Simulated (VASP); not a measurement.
Given:

```
CELL_PARAMETERS angstrom
      3.68061     0.00000     0.00000
      0.00000     3.68061     0.00000
      0.00000     0.00000    25.54164
ATOMIC_POSITIONS crystal
  Sr 0.00000 0.50000 0.34716
  Sr 0.50000 0.00000 0.44905
  Sr 0.00000 0.50000 0.55095
  Sr 0.50000 0.00000 0.65284
  O  0.00000 0.50000 0.44905
  O  0.50000 0.00000 0.34716
  O  0.00000 0.50000 0.65284
  O  0.50000 0.00000 0.55095
```

Computed with PBE GGA, VASP's PBE PAW potentials (set 64) (plane waves; VASP). Run with PREC = Normal, EDIFF = 1E-5, 450 eV cut-off, 6×6×1 Γ-centred mesh, Gaussian smearing of 0.050 eV, potentials Sr_sv O.

Task: The ions are relaxed. What does this cell relax into?

Result: 
```
CELL_PARAMETERS angstrom
      3.68061     0.00000     0.00000
      0.00000     3.68061     0.00000
      0.00000     0.00000    25.54164
ATOMIC_POSITIONS crystal
  Sr 0.00000 0.50000 0.34825
  Sr 0.50000 0.00000 0.44885
  Sr 0.00000 0.50000 0.55115
  Sr 0.50000 0.00000 0.65175
  O  0.00000 0.50000 0.44754
  O  0.50000 0.00000 0.35055
  O  0.00000 0.50000 0.64945
  O  0.50000 0.00000 0.55246
```

Task: How much energy does the relaxation gain?

Result: The energy (σ→0) changes by -5.3 meV/atom, in 10 ionic steps.

The cell is a thin slab with vacuum, built from SrO (rock salt): (100) face.
